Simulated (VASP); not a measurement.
# B2RhN3 in VASP: single point with PBEsol

Aim: the single point of B2RhN3 with PBEsol.

Program: VASP 6.6.1. These are calculated values, not measurements. Logs are shortened: lines on timing, memory, paths and dates and some standing lists are left out, and cuts for length are marked.

## (1) The cell of the first run

The typed cell holds 6 atoms: a = 7.352 Å, b = 4.010 Å, c = 3.105 Å, α = 140.75°, β = 98.02°, γ = 96.33°.

## (2) Single point, PBEsol

File INCAR:

```
PREC = Accurate ; ENCUT = 520
EDIFF = 1E-7 ; ISMEAR = -1
SIGMA = 0.05 ; LREAL = F
LASPH = T ; NELM = 60
ALGO = Normal ; ISIF = 2
LWAVE = F ; LCHARG = T
GGA = PS ; LELF = T
LVHAR = T ; NBANDS = 27
```

File KPOINTS:

```
Automatic mesh
0
Gamma
  8 8 8
```

File POSCAR:

```
B2RhN3
1.0
   -1.7911523272      5.1665342401      4.9147242253
    2.0760827179     -2.3161864967      2.5300812716
    0.4182553784      1.8602659696     -2.4509769398
B Rh N
2 1 3
Direct
    0.8729096245      0.3004108676      0.3373925705
    0.1795477196      1.1070017622      1.0517911908
    0.4950570032     -0.0774608146      0.4187628696
   -0.0248148128     -0.0973304113     -0.0773375855
    0.2785765969      0.7060198474      0.6149249715
    0.6631129552      0.0906239950      0.1411763295
```

Potentials or basis: VASP PAW PBE potentials, release 64 (B, Rh_pv, N).

Run with:

```bash
$ cat potpaw_PBE.64/B/POTCAR potpaw_PBE.64/Rh_pv/POTCAR potpaw_PBE.64/N/POTCAR > POTCAR
$ mpirun -np 1 vasp_std > vasp.out
```

OUTCAR:

```text
PREC = Accurate
   ENCUT = 520
   EDIFF = 1E-7
   ISMEAR = -1
   LREAL = F
   LASPH = T
   NELM = 60
   ISIF = 2
   GGA = PS

 ion  position               nearest neighbor table
   1  0.873  0.300  0.337-   6 1.45   4 1.46   4 1.46
   2  0.180  0.107  0.052-   5 1.45   5 1.45   4 1.46
   3  0.495  0.923  0.419-   6 1.93   6 1.93   5 2.11   5 2.18
   4  0.975  0.903  0.923-   1 1.46   1 1.46   2 1.46
   5  0.279  0.706  0.615-   2 1.45   2 1.45   3 2.11   3 2.18
   6  0.663  0.091  0.141-   1 1.45   3 1.93   3 1.93

  LATTYP: Found a triclinic cell.
 ALAT       =     4.0095075234
 B/A-ratio  =     0.6327202101
 C/A-ratio  =     1.7211386707
 COS(alpha) =     0.0000771716
 COS(beta)  =     0.1150735959
 COS(gamma) =     0.6325969280

  Lattice vectors:

 A1 = (   2.0760827179,  -2.3161864967,   2.5300812716)
 A2 = (   2.4943380963,  -0.4559205271,   0.0791043318)
 A3 = (   0.7031857691,   4.7106137130,   4.9938285571)

Analysis of symmetry for initial positions (statically):
=====================================================================
 Subroutine PRICEL returns:
 Original cell was already a primitive cell.

 Routine SETGRP: Setting up the symmetry group for a
 triclinic supercell.

 Subroutine GETGRP returns: Found  1 space group operations
 (whereof  1 operations were pure point group operations)
 out of a pool of  2 trial point group operations.

The static configuration has the point symmetry C_1 .

Analysis of symmetry for dynamics (positions and initial velocities):
=====================================================================
 Subroutine PRICEL returns:
 Original cell was already a primitive cell.

 Routine SETGRP: Setting up the symmetry group for a
 triclinic supercell.

 Subroutine GETGRP returns: Found  1 space group operations
 (whereof  1 operations were pure point group operations)
 out of a pool of  2 trial point group operations.

The dynamic configuration has the point symmetry C_1 .

 Subroutine INISYM returns: Found  1 space group operations
 (whereof  1 operations are pure point group operations),
 and found     1 'primitive' translations

----------------------------------------------------------------------------------------

[... 98 lines left out ...]
   ENCUT  =  520.0 eV  38.22 Ry    6.18 a.u.  13.67  7.46  5.77*2*pi/ulx,y,z
   NELM   =     60;   NELMIN=  2; NELMDL= -5     # of ELM steps
   EDIFF  = 0.1E-06   stopping-criterion for ELM
   LREAL  =      F    real-space projection
   EDIFFG = 0.1E-05   stopping-criterion for IOM
   NSW    =      0    number of steps for IOM
   IBRION =     -1    ionic relax: 0-MD 1-quasi-New 2-CG
   NFREE  =      0    steps in history (QN), initial steepest desc. (CG)
   ISIF   =      2    stress and relaxation
   ISYM   =      2    0-nonsym 1-usesym 2-fastsym
   POTIM  = 0.5000    time-step for ionic-motion
   TEBEG  =    0.0;   TEEND  =   0.0 temperature during run
   PSTRESS=    0.0 pullay stress
   NELECT =      36.0000    total number of electrons
   NUPDOWN=      -1.0000    fix difference up-down
   EMIN   =  10.00;   EMAX   =-10.00  energy-range for DOS
   EFERMI =   0.00;   METHOD = LEGACY
   ISMEAR =    -1;   SIGMA  =   0.05  broadening in eV -4-tet -1-fermi 0-gaus
   EFERMI_NEDOS =   21; number of points for ismear=-14 and -15
   IALGO  =     38    algorithm
   IMIX   =      4    mixing-type and parameters
     AMIX     =   0.40;   BMIX     =  1.00
     AMIX_MAG =   1.60;   BMIX_MAG =  1.00
  volume/ion in A,a.u.               =       8.96        60.47
  Fermi-wavevector in a.u.,A,eV,Ry     =   1.432253  2.706565 27.910277  2.051347
  Thomas-Fermi vector in A             =   2.551900
   LORBIT       =      0    0 simple, 1 ext, 2 COOP (PROOUT), +10 PAW based schemes
   GGA     = PS    functional components
   LHFCALC =     F    Hartree Fock is set to
   AEXX    =    0.0000 exact exchange contribution
   IVDW    =     0    specifies the selected vdW correction
   LEPSILON=     F    determine dielectric tensor
   LRPA    =     F    only Hartree local field effects (RPA)
 non-spin polarized calculation
  energy-cutoff  :      520.00
  volume of cell :       53.76
 maximum number of plane-waves:      1466
   NGX = 27   NGY = 15   NGZ = 11

 number of electron      35.9999997 magnetization

 Free energy of the ion-electron system (eV)
  ---------------------------------------------------
  ext. energy  EPLUGINS =         0.00000000
  ---------------------------------------------------
  free energy    TOTEN  =       -51.40386070 eV

  energy without entropy =      -51.40251119  energy(sigma->0) =      -51.40318594

 E-fermi :   6.4437     XC(G=0): -11.9940

 val. band max:        6.2862189685   @ k =   0.5000   0.2500   0.2500
 cond. band min:       6.6358423988   @ k =  -0.1250   0.1250   0.5000
 fundamental gap:      0.3496234303
 Fermi energy:         6.4436668309

 k-point     1 :       0.0000    0.0000    0.0000
  band No.  band energies     occupation
      1     -40.3346      2.00000
      2     -40.1793      2.00000
      3     -39.8537      2.00000
      4     -12.3066      2.00000
      5     -10.1660      2.00000
      6      -9.6186      2.00000
[... 709 lines left out ...]
     26      17.5947      0.00000
     27      18.0005      0.00000

 [... further k-points ...]

------------------------ aborting loop because EDIFF is reached ----------------------------------------

  FORCE on cell =-STRESS in cart. coord.  units (eV):
  Direction    XX          YY          ZZ          XY          YZ          ZX
  --------------------------------------------------------------------------------------
  -------------------------------------------------------------------------------------
  Total        0.1053904      0.0197176     -0.0072853     -0.0211321      0.0666518      0.0158220
  in kB        3.1408239      0.5876188     -0.2171151     -0.6297732      1.9863439      0.4715229
  external PRESSURE =       1.1704425 kB  Pullay stress =       0.0000000 kB

 VOLUME and BASIS-vectors are now :
 -----------------------------------------------------------------------------
  energy-cutoff  :      520.00
  volume of cell :       53.76
      direct lattice vectors                 reciprocal lattice vectors
    -1.791152327  5.166534240  4.914724225     0.018048284  0.114332685  0.089857228
     2.076082718 -2.316186497  2.530081272     0.405604614  0.043422906  0.102173326
     0.418255378  1.860265970 -2.450976940     0.454885951  0.274085441 -0.122347004

 POSITION                                       TOTAL-FORCE (eV/Angst)
 -----------------------------------------------------------------------------------
     -0.79872      4.44175      4.22323         0.000521      0.003562      0.001899
     -0.07779      0.77615      1.02621         0.001423      0.008750      0.007351
      1.20369      1.19997      3.74079        -0.000695     -0.004223      0.001848
      0.51322      4.66397      4.81517        -0.000382     -0.001601     -0.002101
      1.22398      0.94793      1.64825         0.002666      0.017450      0.026061
     -0.94055      3.47872      3.14228        -0.003533     -0.023939     -0.035060
 -----------------------------------------------------------------------------------
    total drift:                                0.000200      0.000053      0.000393

  FREE ENERGIE OF THE ION-ELECTRON SYSTEM (eV)
  ---------------------------------------------------
  free  energy   TOTEN  =       -51.4038606968 eV

  energy  without entropy=      -51.4025111906  energy(sigma->0) =      -51.40318594
```

OSZICAR:

```text
N       E                     dE             d eps       ncg     rms          rms(c)
DAV:   1     0.266451559417E+03    0.26645E+03   -0.20032E+04 14040   0.134E+03
DAV:   2    -0.439511195104E+02   -0.31040E+03   -0.29839E+03 16092   0.373E+02
DAV:   3    -0.579379263166E+02   -0.13987E+02   -0.13802E+02 17431   0.826E+01
DAV:   4    -0.580826573293E+02   -0.14473E+00   -0.14454E+00 17301   0.875E+00
DAV:   5    -0.580842780407E+02   -0.16207E-02   -0.16204E-02 17183   0.899E-01    0.252E+01
DAV:   6    -0.552919014284E+02    0.27924E+01   -0.33455E+01 16430   0.477E+01    0.170E+01
DAV:   7    -0.516111710695E+02    0.36807E+01   -0.13812E+01 16503   0.361E+01    0.745E+00
DAV:   8    -0.514436239773E+02    0.16755E+00   -0.94233E-01 16531   0.715E+00    0.347E+00
DAV:   9    -0.514035109687E+02    0.40113E-01   -0.13042E-01 17352   0.253E+00    0.512E-01
DAV:  10    -0.514040228773E+02   -0.51191E-03   -0.10465E-02 16761   0.645E-01    0.190E-01
DAV:  11    -0.514038155423E+02    0.20733E-03   -0.88241E-04 17551   0.232E-01    0.822E-02
DAV:  12    -0.514038484006E+02   -0.32858E-04   -0.28065E-04 17180   0.121E-01    0.259E-02
DAV:  13    -0.514038580722E+02   -0.96717E-05   -0.25953E-05 16541   0.397E-02    0.112E-02
DAV:  14    -0.514038602278E+02   -0.21556E-05   -0.41139E-06 16477   0.167E-02    0.403E-03
DAV:  15    -0.514038606583E+02   -0.43046E-06   -0.11579E-06 15670   0.669E-03    0.154E-03
DAV:  16    -0.514038606968E+02   -0.38524E-07   -0.79449E-08 11950   0.262E-03
   1 F= -.51403861E+02 E0= -.51403186E+02  d E =-.134951E-02
```

Run time: 5.9 min. Hardware: 1 thread of Intel Xeon Platinum 8259CL at 2.50GHz (Skylake/Cascade Lake), shared host; peak memory 0.45 GiB.

Results:

| Item | Value |
| --- | --- |
| Free energy | -51.4039 eV |
| Pressure | 0.1 GPa |
| Largest force | 0.043 eV/Å |
| Band gap on the k mesh | 0.35 eV (least direct gap 0.67 eV) |

Forces in eV/Å, atoms in the order of the input:
```
B    0.001  0.004  0.002
B    0.001  0.009  0.007
Rh  -0.001 -0.004  0.002
N    0.000 -0.002 -0.002
N    0.003  0.017  0.026
N   -0.004 -0.024 -0.035
```

Stress tensor (GPa, compression positive):
```
 0.31 -0.06  0.05
-0.06  0.06  0.20
 0.05  0.20 -0.02
```

Levels at points of the mesh, in eV from the valence-band top:
```csv
k point,band 15,band 16,band 17,band 18,band 19,band 20,band 21,band 22
"(0.00, 0.00, 0.00)",-1.86,-1.10,-0.99,-0.24,1.52,2.39,4.93,5.94
"(0.50, 0.00, 0.00)",-2.75,-1.16,-1.07,-0.24,1.67,3.30,4.82,5.62
"(0.00, 0.50, 0.00)",-1.52,-1.26,-1.22,-0.90,2.75,3.15,4.87,6.22
"(0.50, 0.50, 0.00)",-1.35,-1.27,-1.15,-0.90,2.91,3.20,4.79,6.08
"(0.00, 0.00, 0.50)",-3.16,-2.85,-0.69,-0.60,1.92,2.11,3.37,3.52
"(0.50, 0.00, 0.50)",-3.27,-2.91,-0.83,-0.65,1.35,2.69,3.18,3.90
"(0.00, 0.50, 0.50)",-3.37,-1.71,-0.93,-0.32,2.08,3.23,5.00,7.19
"(0.50, 0.50, 0.50)",-2.91,-1.48,-0.86,-0.32,1.96,2.76,4.11,8.14
```

Caveat: the PAW data sets were made with another functional, which shifts forces and pressure a little.
